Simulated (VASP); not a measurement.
OSZICAR of a VASP run on NaCl (rock salt):

**OSZICAR**
```
       N       E                     dE             d eps       ncg     rms          rms(c)
DAV:   1     0.914955709667E+02    0.91496E+02   -0.73928E+03   786   0.130E+03
DAV:   2    -0.683411354885E-03   -0.91496E+02   -0.84652E+02   873   0.284E+02
DAV:   3    -0.658873996924E+01   -0.65881E+01   -0.65514E+01   920   0.768E+01
DAV:   4    -0.670612231950E+01   -0.11738E+00   -0.11727E+00   885   0.111E+01
DAV:   5    -0.670862228887E+01   -0.25000E-02   -0.24996E-02   990   0.157E+00    0.233E+00
DAV:   6    -0.653886742299E+01    0.16975E+00   -0.31220E-01   955   0.439E+00    0.179E+00
DAV:   7    -0.652500014673E+01    0.13867E-01   -0.90771E-02   890   0.236E+00    0.116E+00
DAV:   8    -0.652900536863E+01   -0.40052E-02   -0.73213E-03   827   0.104E+00    0.216E-01
DAV:   9    -0.652895492910E+01    0.50440E-04   -0.15275E-04   962   0.146E-01    0.902E-02
DAV:  10    -0.652903252701E+01   -0.77598E-04   -0.14465E-04   827   0.163E-01    0.202E-02
DAV:  11    -0.652903026944E+01    0.22576E-05   -0.12628E-05   932   0.527E-02    0.245E-03
DAV:  12    -0.652903083565E+01   -0.56621E-06   -0.88618E-07   831   0.130E-02
   1 F= -.42642980E+01 E0= -.42642980E+01  d E =-.426430E+01
```

Which electronic solver shows in the log?

It is blocked Davidson (ALGO = Normal, or the opening steps of other solvers). The INCAR had ALGO = Normal.

Can the final energy be trusted as converged?

Self-consistency was reached. It stopped with EDIFF = 1E-6, NELM = 100, NSW = 40 and EDIFFG = -0.02 after 1 ionic step (PBE GGA, plane waves, VASP's PBE PAW potentials (set 64)).

The compound is NaCl in the rock salt structure. This run continues its relaxation under an external pressure of 10 GPa (PSTRESS = 100), so F on the last line (-4.264 eV) is the enthalpy, with the PV term included; the energy itself is that of the last electronic step, -6.529 eV.
